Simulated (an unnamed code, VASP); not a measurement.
# GeRu2C: VASP beside the unnamed code

Wanted: the spread between two codes on one cell, functional and k mesh. The cell is invented: As first built, before any earlier steps moved the atoms (in the runner's words): it takes the ZrC structure with some of its atoms replaced by other elements, volume scaled by an estimate. It may not be a known or stable phase. The cell is taken from a series of runs on this material, whose earlier steps may have relaxed, scaled, displaced or heated it; both programs get it as it stands.

Method: plane waves, with VASP 6.6.1 beside it; electric field gradients at LDA and single point at LDA, in the unnamed code.

## (1) The structure

Symmetry: R-3m, No. 166, trigonal system. Conventional cell: a = 2.920 Å, b = 2.920 Å, c = 19.182 Å, α = 90.00°, β = 90.00°, γ = 120.00°. Ru has 3 C at 2.08 Å and 3 Ge at 2.61 Å nearest. Nearest to Ge lie 6 Ru at 2.61 Å. C has 6 Ru at 2.08 Å nearest. As first built, before any earlier steps moved the atoms (in the runner's words): sites of the ZrC structure (space group 225) filled with other elements, volume scaled by an estimate. Farther neighbours are not listed.

As a file:

```cif
data_structure
_symmetry_space_group_name_H-M 'R-3m:H'
_symmetry_Int_Tables_number 166
_cell_length_a 2.9204
_cell_length_b 2.9204
_cell_length_c 19.1819
_cell_angle_alpha 90.000
_cell_angle_beta 90.000
_cell_angle_gamma 120.000
_cell_volume 141.68
loop_
_atom_site_label
_atom_site_type_symbol
_atom_site_symmetry_multiplicity
_atom_site_Wyckoff_symbol
_atom_site_fract_x
_atom_site_fract_y
_atom_site_fract_z
_atom_site_occupancy
Ru1 Ru 6 c 0.00000 0.00000 0.77019 1
Ge1 Ge 3 a 0.00000 0.00000 0.00000 1
C1 C 3 b 0.66667 0.33333 0.83333 1
```

## (2) the unnamed code: electric field gradients, LDA

The unnamed code runs on its default PAW (the set named soft_2) files.

Field gradients test the density near the nuclei, where the PAW reconstruction matters most.

File input.yaml:

```yaml
crystal:
  lattice:
    - [1.4601751065, 0.8430326957, 6.3939829417]
    - [-1.4601751065, 0.8430326957, 6.3939829417]
    - [0.0, -1.6860653913, 6.3939829417]
  atoms:
    - { symbol: Ru, position: [0.7701896776, 0.7701896776, 0.7701896776] }
    - { symbol: Ru, position: [0.2298103224, 0.2298103224, 0.2298103224] }
    - { symbol: Ge, position: [0.0, 0.0, 0.0] }
    - { symbol: C, position: [0.5, 0.5, 0.5] }
hamiltonian:
  xc: lda
  pseudopotentials: { kind: paw }
kpoints:
  mp_grid: { grid: [8, 8, 8] }
scf:
  occupations: { method: gaussian, width: 0.05 }
  n_extra_bands: 5
output:
  forces: true
  stress: true
  eigenvalues: true
  efg: {}
```

Run with:

```sh
dft run input.yaml --threads 2 --pin off --max-ram 4608MiB --backend cpu --events-out ev --progress --plain --runs-dir out
```

Numbers of over 12 decimals in the logs are rounded to 6 here.

The program printed:

```text
basis.fft_grid_basis auto: the FFT boxes are laid along the combinations [[1, 0, -1], [0, 1, -1], [0, 0, 1]] of the cell's own vectors, 2.920, 2.920 and 6.613 Å long. The dense box has 20×20×45 points. Along the cell's own vectors, as sized, it would have 45×45×45, 5.06 times as many. Of the 12 symmetry operations that the crystal satisfies within crystal.symmetry.tolerance (time reversal apart; of a slab, those that [...]
scf.n_extra_bands = 5 over 25 filled bands (N_el = 50.0): the run solves 30 bands
Ru: output.efg is read without spin–orbit coupling, which moves field gradients at and beside such atoms by some per cent and up to a factor of two; PAW files take it under magnetization.noncollinear and magnetization.spin_orbit
Engine: dft, aarch64-unknown-linux-gnu
Pseudopotentials: kind: paw
Pseudopotential: Ru, paw, valence charge 16, recommended cutoff 420 eV (normal), Ru.paw
Pseudopotential: Ge, paw, valence charge 14, recommended cutoff 420 eV (normal), Ge.paw
Pseudopotential: C, paw, valence charge 4, recommended cutoff 420 eV (normal), C.paw
Functional definition: SPW92
  exchange = slater_x
  correlation = pw_c
Crystal: 4 atoms, lattice volume = 47.225 Å³
Basis set: ecut = 420 eV, 909 PW (Γ), FFT grids on a1−a3, a2−a3, a3
Bands: 30, of which v1, the nominal top of the filled ones, is band 25 counted from 1 (24 counted from 0)
Symmetry: 12 space group operations
Space group: R-3m (ITA 166), of the structure as read, at distance tolerance 3.6e-5 Å
k-points: 65 of 512
Non-local potential: Ru, projectors of the file, l = 0: 3, l = 1: 2, l = 2: 2, l = 3: 1
Non-local potential: Ge, projectors of the file, l = 0: 2, l = 1: 2, l = 2: 3, l = 3: 1
Non-local potential: C, projectors of the file, l = 0: 2, l = 1: 2, l = 2: 1
PAW form: soft (Blöchl's): semilocal exchange-correlation on the pseudo side does not see the compensation charge
PAW frozen core: Ru, regenerated for the run's functional, and the local potential with it (the file was generated under x = pbe(κ = 0.804, μ = 0.219515), c = pbe(β = 0.066725))
PAW frozen core: Ge, regenerated for the run's functional, and the local potential with it (the file was generated under x = pbe(κ = 0.804, μ = 0.219515), c = pbe(β = 0.066725))
PAW frozen core: C, regenerated for the run's functional, and the local potential with it (the file was generated under x = pbe(κ = 0.804, μ = 0.219515), c = pbe(β = 0.066725))
PAW one-centre angular grid: Ru, 590 points (default); XC on 64 Gauss nodes
PAW one-centre angular grid: Ge, 590 points (default); XC on 64 Gauss nodes
PAW one-centre angular grid: C, 110 points (default); XC on 64 Gauss nodes
Initial density: superposition of atomic densities (neutral atoms: chi_scale 0, normalization atom), corrected by the library's trained network
Initial wavefunctions: pseudopotential atomic-orbital guess
Functional: x = slater, c = lda
SCF iter   1: F=—  HF=-15974.594558 eV  |F-HF|=—  |Δ(HF+E_count)|=         —  Δρ=1.07e-2  dr2=6.88e-2  ethr=1.77e-3  ⟨swp⟩=5.5  Hψ=7541  notcnv=0
preconditioner: auto → Kerker (q_TF=auto, 2.754 Å⁻¹)  [metal: Δε(μ)=0.017 eV  Ē_g=13.346 eV  σ=0.050 eV  W_gap=0.19  n_scr=16 (ndim 8)  ℏωp=31.5 eV  f_vac=0.000  D(μ)=3.41/eV (n_scr^D=42)]
SCF iter   2: F=—  HF=-15974.587775 eV  |F-HF|=—  |Δ(HF+E_count)|=   6.78e-3  Δρ=5.40e-3  dr2=2.46e-2  ethr=1.38e-4  ⟨swp⟩=1.0  Hψ=2472  notcnv=0
SCF iter   3: F=—  HF=-15974.584705 eV  |F-HF|=—  |Δ(HF+E_count)|=   3.07e-3  Δρ=9.95e-4  dr2=7.57e-4  ethr=4.92e-5  ⟨swp⟩=2.0  Hψ=2501  notcnv=0
SCF iter   4: F=—  HF=-15974.584365 eV  |F-HF|=—  |Δ(HF+E_count)|=   3.40e-4  Δρ=5.36e-4  dr2=3.21e-4  ethr=1.51e-6  ⟨swp⟩=2.0  Hψ=2865  notcnv=0
SCF iter   5: F=—  HF=-15974.584289 eV  |F-HF|=—  |Δ(HF+E_count)|=   7.66e-5  Δρ=1.72e-4  dr2=9.62e-6  ethr=6.41e-7  ⟨swp⟩=2.0  Hψ=2940  notcnv=0
SCF iter   6: F=—  HF=-15974.584289 eV  |F-HF|=—  |Δ(HF+E_count)|=   6.70e-7  Δρ=3.36e-5  dr2=1.13e-6  ethr=1.92e-8  ⟨swp⟩=2.0  Hψ=3223  notcnv=0  defer=2
SCF iter   7: F=-15974.584289 eV  HF=-15974.584289 eV  |F-HF|=1.82e-8  |Δ(HF+E_count)|=   2.15e-7  Δρ=9.76e-6  dr2=4.31e-8  ethr=2.00e-10  ⟨swp⟩=4.8  Hψ=8825  notcnv=0
SCF 1 converged in 7 iterations: F = -15974.584289 eV  dr2 = 4.31e-8
  greatest PAW one-centre occupation: 0.999 electrons in one spin orbital (limit 2), on the Ru atom at site 1 (counted from 0), in its partial waves of l = 0
SCF converged after 7 iterations
Free energy (F): -15974.584289 eV
Harris-Foulkes:  -15974.584289 eV  (|F-HF|=1.82e-8)
Internal energy: -15974.579995 eV  (E = F + TS)
E sigma→0 (E₀):  -15974.582142 eV
Entropy (-TS):   -0.004294 eV (-1.073 meV/atom)
Fermi energy:    19.842453 eV
--- Per-component energies (eV) ---
  E_band       = -182.311747
  E_kinetic    = 1237.237261
  E_local      = -4676.774082  (includes V_loc(G=0)·N_el)
  E_nonlocal   = 1150.475267
  E_hartree    = 1743.790079
  E_xc         = -504.522335
  E_vxc        = -605.633873  (∫ρ·V_xc dr)
  E_paw        = -8716.926890  (= ΣΔE_a)
  E_vpaw       = -775.198449  (= ΣTr[D̂ρ^β])
  E_aug_tail   = -0.000253  (compensation charges beyond the density's cutoff)
  E_ewald      = -6210.973572
  E_core_change = 3.114529  (= ΣΔE_core)
  E_smearing   = -0.004294  (= −TS)
  E_closure    = -0.000000  (closes the sum)
  Σ components = -15974.584289   (vs F -15974.584289, Δ=0.00e0)
--- Forces (eV/Å), atoms counted from 1 ---
  atom   1  Ru     0.00000000     0.00000000     0.03825639
  atom   2  Ru     0.00000000    -0.00000000    -0.03825639
  atom   3  Ge    -0.00000000     0.00000000    -0.00000000
  atom   4  C      0.00000000    -0.00000000     0.00000000
  max |Σ_I F_I| component: 9.25e-18 eV/Å
--- Stress (GPa, compression-positive) ---
       -0.873917       0.000000       0.000000
        0.000000      -0.873917      -0.000000
        0.000000      -0.000000      -1.137824
  P = ⅓ Tr σ = -0.9619 GPa (-9.619 kbar)
--- PAW observables at the nuclei: V_zz in 10²¹ V/m², potentials from the cell's mean, atoms counted from 1 ---
  atom   1  Ru V_zz =    -0.127684   η = 0.0000   by run symmetry: allowed
            electrostatic potential = -6801.956988 V   contact ρ = none
  atom   2  Ru V_zz =    -0.127684   η = 0.0000   by run symmetry: allowed
            electrostatic potential = -6801.956988 V   contact ρ = none
  atom   3  Ge V_zz =   -16.971542   η = 0.0000   by run symmetry: allowed
            electrostatic potential = -4333.506069 V   contact ρ = none
  atom   4  C  V_zz =    -0.009164   η = 0.0000   by run symmetry: allowed
            electrostatic potential = -426.521991 V   contact ρ = none
--- Band table (eV; the first three rows and the last of 65) ---
  k-point 0: bands = [... 21 lower, 17.1040, 18.1082, 18.1082, 18.9622, 18.9622, 21.2486, 23.6708, 23.6708, ... 1 higher]
  k-point 1: bands = [... 21 lower, 17.4016, 17.9555, 18.0502, 19.0289, 19.0625, 21.8786, 23.4982, 23.8600, ... 1 higher]
  k-point 2: bands = [... 21 lower, 17.8244, 17.9897, 18.4809, 19.1248, 19.1344, 22.1044, 22.7591, 24.0870, ... 1 higher]
  k-point 64: bands = [... 21 lower, 17.0644, 18.0297, 18.0297, 18.9025, 18.9025, 21.0859, 24.1473, 24.1473, ... 1 higher]
```

Run time: 4.1 s. Hardware: 2 threads of Arm Neoverse V1, shared host; peak memory 0.42 GiB.

The run ends at a pressure of -0.96 GPa, with forces up to 0.038 eV/Å.

[end of part 1 of 3]

[Lines on the potential files, build, host, timing and source positions are cut from VASP's logs without a mark.]

[Logs are printed without paths, hosts, clocks, repeated set-up lines and the standing remarks that a program may print on its own settings, such as how far it seeks lower states.]

[Hosts, paths, dates, database ids (printed as entryN), source tags and the programs' standing remarks are cut or masked in the printed files.]
